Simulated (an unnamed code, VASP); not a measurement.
**Mo2CO2: VASP beside the unnamed code**

One calculation is typed for both programs; each brings its own data sets. How far apart do they land? Of the first pair: The structure shown is the start of the unnamed-code relaxation below; VASP solves that cell, so the two are compared at the walk's first step.

Calculated with the unnamed code; plane waves, with VASP 6.6.1 beside it; LDA.

## Step 1: The structure

The cell holds 5 atoms: 1 C, 2 Mo and 2 O. Cell: a = 2.950 Å, b = 2.950 Å, c = 32.600 Å, α = 90.0°, β = 90.0°, γ = 120.0°. Vacuum lies along c. The height across the vacuum is the one that the program set for its solve, not the one typed.

## Step 2: unnamed code: relaxation, LDA

The unnamed code runs on its default PAW (the set named soft_2) files.

The two programs are compared at the cell with which this relaxation starts, whose forces are those of its first step.

input.yaml

```yaml
crystal:
  lattice:
    - [2.95, 0.0, 0.0]
    - [-1.475, 2.55477, 0.0]
    - [0.0, 0.0, 20.0]
  atoms:
    - { symbol: C, position: [0.0, 0.0, 0.5] }
    - { symbol: Mo, position: [0.333333, 0.666667, 0.56] }
    - { symbol: Mo, position: [0.666667, 0.333333, 0.44] }
    - { symbol: O, position: [0.666667, 0.333333, 0.61] }
    - { symbol: O, position: [0.333333, 0.666667, 0.39] }
  periodic: [true, true, false]
kpoints:
  mp_grid: { grid: [9, 9, 1] }
hamiltonian:
  xc: lda
scf:
  occupations: { method: gaussian, width: 0.1 }
output:
  forces: true
  stress: true
  eigenvalues: true
relax:
  adjacent_minimum: "off"
  f_tol: 0.05
  max_steps: 80
  cell: { stress_2d_tol: 0.02 }
```

The run is started by

```
$ dft run input.yaml --threads 8 --pin off --max-ram 14336MiB --backend cpu --events-out ev --progress --plain --runs-dir out
```

Numbers of over 12 decimals in the logs are rounded to 6 here.

Output:

```text
Warning: crystal.periodic: the lattice vector that does not repeat stood 0.000° off the slab's normal, 20.000 Å along it as the deck builds it. The run solves the slab on a vector along the normal, 32.600 Å long, with every atom where it was (on the deck's vector they left 15.60 Å outside them, and the widest stretch free of ions among them is 1.20 Å). A fractional position that the run reports is one of the run's ce [...]
[...]
Crystal: 5 atoms, lattice volume = 262.141 Å³
iter 1 solved again at ethr=5.87e-7 eV; its pass at ethr=3.10e-3 eV (dr2=2.58e-4 eV) is discarded
SCF iter   1: F=—  HF=-11038.925478 eV  |F-HF|=—  |Δ(HF+E_count)|=         —  Δρ=2.66e-4  dr2=2.21e-4  ethr=5.87e-7  ⟨swp⟩=4.7  Hψ=2889  notcnv=0
preconditioner: auto → LDOS  [insulator: Δε(μ)=0.307 eV  Ē_g=8.708 eV  σ=0.100 eV  W_gap=0.79  n_scr=20 (ndim 8)  ℏωp=12.1 eV  f_vac=0.779  D(μ)=1.76/eV (n_scr^D=10)  ε∞_Penn≈2.9  β→1.0]
SCF iter   2: F=—  HF=-11038.925447 eV  |F-HF|=—  |Δ(HF+E_count)|=   3.16e-5  Δρ=1.96e-4  dr2=1.13e-4  ethr=5.01e-7  ⟨swp⟩=3.1  Hψ=624  notcnv=0
SCF iter   3: F=—  HF=-11038.925429 eV  |F-HF|=—  |Δ(HF+E_count)|=   1.79e-5  Δρ=3.17e-5  dr2=2.64e-6  ethr=2.56e-7  ⟨swp⟩=2.4  Hψ=538  notcnv=0
SCF iter   4: F=-11038.925428 eV  HF=-11038.925428 eV  |F-HF|=2.58e-9  |Δ(HF+E_count)|=   4.88e-7  Δρ=7.49e-6  dr2=9.56e-8  ethr=6.63e-10  ⟨swp⟩=13.2  Hψ=2385  notcnv=0
SCF 9 converged in 4 iterations: F = -11038.925428 eV  dr2 = 9.56e-8
relax step   9: F+E_penalty+E_count = -11038.92542814 eV  Δ(F+E_penalty+E_count) = +2.444e-4 eV  max|allowed force component| = 1.213e-3 eV/Å  Δτ_max = 0.0024 Å  P = +0.029 N/m  Ω = 262.141 Å³  energy of the carried Pulay correction = -5.378e-4 eV  fix = [c, alpha, beta]  reactions: c +0.000 N/m  (4 SCF iters, dr2 threshold 2.92e-7 eV, accepted)
[...]
relax step  10: F+E_penalty+E_count = -11038.92539046 eV  Δ(F+E_penalty+E_count) = +3.768e-5 eV  max|allowed force component| = 1.672e-4 eV/Å  Δτ_max = 0.0003 Å  P = -0.000 N/m  Ω = 262.183 Å³  energy of the carried Pulay correction = -5.770e-4 eV  fix = [c, alpha, beta]  reactions: c -0.000 N/m  (4 SCF iters, dr2 threshold 9.81e-10 eV, accepted)
[...]
relax step  11: F+E_penalty+E_count = -11038.92592621 eV  Δ(F+E_penalty+E_count) = -5.358e-4 eV  max|allowed force component| = 1.354e-4 eV/Å  Δτ_max = 0.0000 Å  P = +0.005 N/m  Ω = 262.183 Å³  fix = [c, alpha, beta]  reactions: c +0.000 N/m  stress off target by 5.16e-3 N/m on what of the cell is left free  SCF on the basis re-selected at this cell (its energy is not comparable with the rows above)  (6 SCF iters)
basis re-selected at this cell: Δ(F+E_penalty+E_count) = -5.358e-4 eV, ΔP = +0.005 N/m vs the last step (what re-selecting the basis moved, of the pressure what is left beyond the Pulay correction that the steps carried, after the strain that the cell walked since its last selection, with what the two solves' SCF thresholds leave and, on support functions, any second-order correction that the steps lacked; it is no m [...]
SCF converged after 6 iterations
Free energy (F): -11038.925926 eV
Harris-Foulkes:  -11038.925926 eV  (|F-HF|=1.46e-10)
Internal energy: -11038.917174 eV  (E = F + TS)
E sigma→0 (E₀):  -11038.921550 eV
Entropy (-TS):   -0.008752 eV (-1.750 meV/atom)
Fermi energy:    -6.403419 eV
--- Per-component energies (eV) ---
  E_band       = -1174.326649
  E_kinetic    = 1324.539013
  E_local      = -141761.911680  (includes V_loc(G=0)·N_el)
  E_nonlocal   = 420.586473
  E_hartree    = 69960.288240
  E_xc         = -559.031451
  E_vxc        = -705.033535  (∫ρ·V_xc dr)
  E_paw        = -6562.743091  (= ΣΔE_a)
  E_vpaw       = -373.088390  (= ΣTr[D̂ρ^β])
  E_aug_tail   = 0.005032  (compensation charges beyond the density's cutoff)
  E_ewald      = 66138.147982
  E_core_change = 1.202308  (= ΣΔE_core)
  E_smearing   = -0.008752  (= −TS)
  E_closure    = 0.000000  (closes the sum)
  Σ components = -11038.925926   (vs F -11038.925926, Δ=0.00e0)
--- Forces (eV/Å), atoms counted from 1 ---
  atom   1  C     -0.00000000     0.00000000     0.00000000
  atom   2  Mo     0.00000000    -0.00000000     0.00013539
  atom   3  Mo    -0.00000000     0.00000000    -0.00013539
  atom   4  O      0.00000000    -0.00000000     0.00000642
  atom   5  O     -0.00000000     0.00000000    -0.00000642
  max |Σ_I F_I| component: 4.63e-17 eV/Å
--- 2D stress c σ (N/m, compression-positive) ---
        0.005158       0.000000       0.000000
        0.000000       0.005158       0.000000
        0.000000       0.000000       0.000000
  P = ½ c Tr σ = 0.0052 N/m
--- Band table (eV; the first three rows and the last of 12) ---
  k-point 0: bands = ["-68.8743", "-68.7489", "-43.4064", "-42.7646", "-42.7646", "-42.7232", "-42.6604", "-42.6604", "-25.5071", "-25.3047", "-19.0290", "-14.5849", "-13.7211", "-13.7211", "-11.9606", "-11.9606", "-11.4956", "-9.0569", "-8.9258", "-8.9258", "-8.8651", "-8.8651", "-7.0872", "-6.2055", "-6.2055", "-4.5252", "-4.4132"]
  k-point 1: bands = ["-68.8628", "-68.7439", "-43.3824", "-42.8878", "-42.7919", "-42.7322", "-42.6814", "-42.6669", "-25.4144", "-25.2558", "-19.0915", "-14.3726", "-13.6455", "-13.5500", "-12.2991", "-11.8732", "-11.2295", "-10.2490", "-9.8842", "-8.8998", "-8.3565", "-7.9052", "-6.9652", "-6.0164", "-5.9430", "-4.5180", "-4.3500"]
  k-point 2: bands = ["-68.8324", "-68.7322", "-43.3335", "-43.1047", "-42.8892", "-42.8550", "-42.6888", "-42.6747", "-25.2194", "-25.1528", "-19.1365", "-13.9481", "-13.3557", "-13.1818", "-12.7113", "-11.7683", "-11.6276", "-10.7777", "-10.3759", "-9.3530", "-8.4600", "-7.2990", "-6.2344", "-5.7098", "-5.3404", "-4.5506", "-4.2833"]
  k-point 11: bands = ["-68.7314", "-68.7314", "-43.3097", "-43.3097", "-43.2952", "-42.9975", "-42.7908", "-42.7908", "-24.9360", "-24.9360", "-18.7891", "-13.4085", "-13.4085", "-12.8418", "-12.6740", "-11.9013", "-11.0971", "-11.0971", "-10.6828", "-10.6828", "-7.1159", "-6.9885", "-6.9885", "-4.8928", "-4.8928", "-4.2703", "-2.0803"]
--- Relaxed structure (9 steps of the walk, 9 accepted, 2 SCFs on fresh bases) ---
  F+E_penalty+E_count = -11038.92592621 eV   max|allowed force component| = 1.354e-4 eV/Å   (the final SCF, on the basis selected at the relaxed cell)
  cell:  # Å, volume = 262.1830 Å³
    - [3.047391, 0.0, 0]
    - [-1.523695, 2.639118, 0]
    - [0, 0, 32.6]
  atoms:
    - { symbol: C, position: [0, 0, 0.306748] }
    - { symbol: Mo, position: [0.333333, 0.666667, 0.340716] }
    - { symbol: Mo, position: [0.666667, 0.333333, 0.272781] }
    - { symbol: O, position: [0.666667, 0.333333, 0.374247] }
    - { symbol: O, position: [0.333333, 0.666667, 0.239250] }
```

It took 12 s on 8 threads of Arm Neoverse V2, shared host.

## Step 3: VASP: single point, LDA, start cell, pair 1

The same cell, functional (in two slightly different forms), mesh and smearing now go to VASP, with its own data sets.

Lines of VASP's logs that name or quote its potential files are left out.

INCAR

```
SYSTEM = Mo2CO2
PREC = Accurate
ENCUT = 520
EDIFF = 1E-06
NELM = 120
ISMEAR = 0
SIGMA = 0.1
LREAL = .FALSE.
ALGO = Normal
GGA = PW92
NBANDS = 28
LASPH = .TRUE.
LORBIT = 11
LWAVE = .FALSE.
LCHARG = .FALSE.
ISIF = 2
LDIPOL = .TRUE.
IDIPOL = 3
DIPOL = 0.5 0.5 0.307
LVHAR = .TRUE.
GGA_COMPAT = .FALSE.
NELMDL = -8
KPAR = 2
```

POSCAR

```
Mo2CO2
1.0
    2.9499970000      0.0000000000      0.0000000000
   -1.4749990000      2.5547720000      0.0000000000
    0.0000000000      0.0000000000     32.6000000000
C Mo O
1 2 2
Direct
    0.0000000000      0.0000000000      0.3067484663
    0.3333333333      0.6666666667      0.3435582823
    0.6666666667      0.3333333333      0.2699386504
    0.6666666667      0.3333333333      0.3742331289
    0.3333333333      0.6666666667      0.2392638038
```

KPOINTS

```
Automatic mesh
0
Gamma
9 9 1
0 0 0
```

Potentials, in the order of the species: C, Mo_sv and O (LDA family, release 64).

The run is started by

```
$ mpirun -np 2 vasp_std
```

Output:

```text
[banner, memory and clock lines left out]
running    2 mpi-ranks, on    1 nodes
 distrk:  each k-point on    1 cores,    2 groups
 distr:  one band on    1 cores,    1 groups

 POSCAR found type information on POSCAR C MoO
 POSCAR found :  3 types and       5 ions
|                                                                             |
|               ----> ADVICE to this user running VASP <----                  |
|                                                                             |
|     You enforced a specific xc type in the INCAR file but a different       |
|     [... a line on the potential file left out ...]
|     I HOPE YOU KNOW WHAT YOU ARE DOING!                                     |
|                                                                             |

 LDA part: xc-table for (Slater(with rela. corr.)+PW92), standard interpolation
 POSCAR, INCAR and KPOINTS ok, starting setup
 FFT: planning ... GRIDC
 FFT: planning ... GRID_SOFT
 FFT: planning ... GRID
 WAVECAR not read
 entering main loop
       N       E                     dE             d eps       ncg     rms          rms(c)
DAV:   1     0.411815667119E+03    0.41182E+03   -0.24867E+04   896   0.130E+03
DAV:   2    -0.272807248404E+02   -0.43910E+03   -0.43249E+03   848   0.366E+02
DAV:   3    -0.586857928432E+02   -0.31405E+02   -0.30534E+02   776   0.936E+01
DAV:   4    -0.597380879868E+02   -0.10523E+01   -0.10329E+01   864   0.163E+01
DAV:   5    -0.597580959487E+02   -0.20008E-01   -0.19853E-01   828   0.204E+00
DAV:   6    -0.597585129132E+02   -0.41696E-03   -0.41674E-03   840   0.293E-01
DAV:   7    -0.597585274619E+02   -0.14549E-04   -0.14547E-04   836   0.485E-02
DAV:   8    -0.597585279679E+02   -0.50599E-06   -0.50578E-06   740   0.876E-03    0.619E+01
DAV:   9    -0.508781077328E+02    0.88804E+01   -0.64829E+01   708   0.515E+01    0.126E+01
DAV:  10    -0.505186568243E+02    0.35945E+00   -0.11389E+01   704   0.243E+01    0.165E+01
DAV:  11    -0.500834630090E+02    0.43519E+00   -0.19226E+00   772   0.115E+01    0.839E-01
DAV:  12    -0.500698570160E+02    0.13606E-01   -0.16434E-01   740   0.309E+00    0.377E-01
DAV:  13    -0.500696946265E+02    0.16239E-03   -0.25892E-02   804   0.926E-01    0.297E-01
DAV:  14    -0.500695687019E+02    0.12592E-03   -0.16973E-03   800   0.248E-01    0.113E-01
[...]
DAV:  19    -0.500708155598E+02   -0.13111E-03   -0.13744E-05   716   0.186E-02    0.444E-03
DAV:  20    -0.500709587335E+02   -0.14317E-03   -0.78007E-06   632   0.141E-02    0.434E-03
DAV:  21    -0.500709869726E+02   -0.28239E-04   -0.22191E-06   568   0.733E-03    0.320E-03
DAV:  22    -0.500710147480E+02   -0.27775E-04   -0.13387E-06   484   0.489E-03    0.961E-04
DAV:  23    -0.500710249486E+02   -0.10201E-04   -0.44375E-07   492   0.276E-03    0.802E-04
DAV:  24    -0.500710307687E+02   -0.58201E-05   -0.24251E-07   476   0.201E-03    0.152E-04
DAV:  25    -0.500710325956E+02   -0.18269E-05   -0.76487E-08   404   0.998E-04    0.202E-04
DAV:  26    -0.500710331834E+02   -0.58782E-06   -0.33525E-08   384   0.568E-04
   1 F= -.50071033E+02 E0= -.50059617E+02  d E =-.228321E-01
```

OUTCAR, selected parts (step 3):

```text
ion  position               nearest neighbor table
   1  0.000  0.000  0.307-   3 2.08   2 2.08   3 2.08   2 2.08   3 2.08   2 2.08
   2  0.333  0.667  0.344-   4 1.98   4 1.98   4 1.98   1 2.08   1 2.08   1 2.08   3 2.94   3 2.94
                             3 2.94
   3  0.667  0.333  0.270-   5 1.98   5 1.98   5 1.98   1 2.08   1 2.08   1 2.08   2 2.94   2 2.94
                             2 2.94
   4  0.667  0.333  0.374-   2 1.98   2 1.98   2 1.98
   5  0.333  0.667  0.239-   3 1.98   3 1.98   3 1.98

  LATTYP: Found a hexagonal cell.
 ALAT       =     2.9499970000
 C/A-ratio  =    11.0508586958

 Subroutine GETGRP returns: Found 12 space group operations
 (whereof  6 operations were pure point group operations)

The static configuration has the point symmetry C_3v.
 The point group associated with its full space group is D_3d.

 Found     12 irreducible k-points:

   k-points           NKPTS =     12   k-points in BZ     NKDIM =     12   number of bands    NBANDS=     28

   dimension x,y,z NGX =    24 NGY =   24 NGZ =  250
   dimension x,y,z NGXF=    48 NGYF=   48 NGZF=  500

   ENCUT  =  520.0 eV  38.22 Ry    6.18 a.u.   5.49  5.49 60.61*2*pi/ulx,y,z

   NELECT =      44.0000    total number of electrons

 k-points in reciprocal lattice and weights: Automatic mesh
   0.00000000  0.00000000  0.00000000       0.012
   0.11111111  0.00000000  0.00000000       0.074
   0.22222222 -0.00000000  0.00000000       0.074
   0.33333333  0.00000000  0.00000000       0.074
   0.44444444 -0.00000000  0.00000000       0.074
   0.11111111  0.11111111  0.00000000       0.074
   0.22222222  0.11111111  0.00000000       0.148
   0.33333333  0.11111111  0.00000000       0.148
   0.44444444  0.11111111  0.00000000       0.074
   0.22222222  0.22222222  0.00000000       0.074
   0.33333333  0.22222222  0.00000000       0.148
   0.33333333  0.33333333  0.00000000       0.025

 dipolmoment           0.000000      0.000000      0.000002 electrons x Angstroem

 average (electrostatic) potential at core
       1 -61.9530       2 -85.3807       3 -85.3807       4 -80.0950       5 -80.0951

 E-fermi :  -2.2245

 k-point     1 :       0.0000    0.0000    0.0000
  band No.  band energies     occupation
    ...
     21      -4.3749      2.00000
     22      -4.3749      2.00000
     23      -2.9675      2.00000
     24      -2.4386      1.99755
     25      -2.4386      1.99755
     26      -0.1780      0.00000
     27       0.0921      0.00000
     28       0.0921      0.00000

 k-point     2 :       0.1111    0.0000    0.0000
  band No.  band energies     occupation
    ...
     20      -5.2789      2.00000
     21      -4.0468      2.00000
     22      -3.4198      2.00000
     23      -2.7501      2.00000
     24      -2.2232      0.98562
     25      -2.0366      0.00788
     26      -0.2068      0.00000
     27       0.0279      0.00000
     28       0.2076      0.00000

 k-point     3 :       0.2222   -0.0000    0.0000
  band No.  band energies     occupation
    ...
     18      -7.7154      2.00000
     19      -6.3777      2.00000
     20      -5.6807      2.00000
     21      -4.2636      2.00000
     22      -2.8987      2.00000
     23      -2.0075      0.00215
     24      -1.5579      0.00000
     25      -1.3240      0.00000
     26      -0.2932      0.00000
     27       0.3753      0.00000
    ...

  Total        8.9619450      8.9619426      5.2564896     -0.0000018     -0.0000000     -0.0000000
  in kB       58.4415241     58.4415084     34.2779678     -0.0000114     -0.0000000     -0.0000000
  external PRESSURE =      50.3870001 kB  Pullay stress =       0.0000000 kB

  energy-cutoff  :      520.00
  volume of cell :      245.69
      direct lattice vectors                 reciprocal lattice vectors
     2.949997000  0.000000000  0.000000000     0.338983396  0.195712247  0.000000000
    -1.474999000  2.554772000  0.000000000     0.000000000  0.391424362  0.000000000
     0.000000000  0.000000000 32.600000000     0.000000000  0.000000000  0.030674847

 POSITION                                       TOTAL-FORCE (eV/Angst)
 -----------------------------------------------------------------------------------
      0.00000      0.00000     10.00000        -0.000000      0.000000      0.000000
     -0.00000      1.70318     11.20000        -0.000000      0.000000     -2.024321
      1.47500      0.85159      8.80000        -0.000000     -0.000000      2.024321
      1.47500      0.85159     12.20000         0.000000      0.000000      2.314916
     -0.00000      1.70318      7.80000        -0.000000      0.000000     -2.314916
 -----------------------------------------------------------------------------------
    total drift:                                0.000000      0.000000      0.000172

  FREE ENERGIE OF THE ION-ELECTRON SYSTEM (eV)
  ---------------------------------------------------
  free  energy   TOTEN  =       -50.0710331834 eV

  energy  without entropy=      -50.0482010920  energy(sigma->0) =      -50.05961714

 vacuum level on the upper side and lower side of the slab         3.356         3.356

 total charge
# of ion       s       p       d       tot
------------------------------------------
    1        0.894   1.659   0.000   2.553
    2        2.328   6.323   4.058  12.709
    3        2.328   6.323   4.058  12.709
    4        1.567   3.481   0.000   5.048
    5        1.567   3.481   0.000   5.048
--------------------------------------------------
tot          8.684  21.267   8.116  38.067

[... 3 further parts left out ...]
```

This run has no spin polarisation, so a moment on Mo, if there is one, isn't seen.

## Step 4: Comparison

Known differences besides the potentials themselves: the unnamed code cuts the interaction across the vacuum, VASP repeats the sheet with a dipole correction (LDIPOL); VASP's log shows a relativistic correction to its local exchange, the unnamed code's none; the unnamed code takes its cutoff from its data sets, VASP runs at 520 eV. Total energies have different zeros and are not compared.

Forces (eV/Å; atoms numbered as in POSCAR):

| atom | unnamed code x, y, z | VASP x, y, z |
| --- | --- | --- |
| C1 | 0.000, 0.000, 0.000 | 0.000, 0.000, 0.000 |
| Mo2 | 0.000, 0.000, -2.017 | 0.000, 0.000, -2.024 |
| Mo3 | 0.000, 0.000, 2.017 | 0.000, 0.000, 2.024 |
| O4 | 0.000, 0.000, 2.248 | 0.000, 0.000, 2.315 |
| O5 | 0.000, 0.000, -2.248 | 0.000, 0.000, -2.315 |

The forces differ by 24 meV/Å r.m.s., which is 2.2 % of the r.m.s. force of 1.123 eV/Å (both taken over all components). Where the cell holds vacuum, a pressure given here is an average over it and none of the material.

## Step 5: unnamed code: relaxation, LDA

This run makes the geometry at which the two programs are then compared.

The structure compared here is the end of the unnamed-code relaxation.

This is the run of step 2 again, met here at its other cell.

(Continued in part 2 of 2.)

[Lines on the potential files, build, host, timing and source positions are cut from VASP's logs without a mark.]

[Logs are printed without paths, hosts, clocks, repeated set-up lines and the standing remarks that a program may print on its own settings, such as how far it seeks lower states.]

[Hosts, paths, dates, database ids (printed as entryN), source tags and the programs' standing remarks are cut or masked in the printed files.]

[VASP runs that did not converge can be left out without a line of their own.]
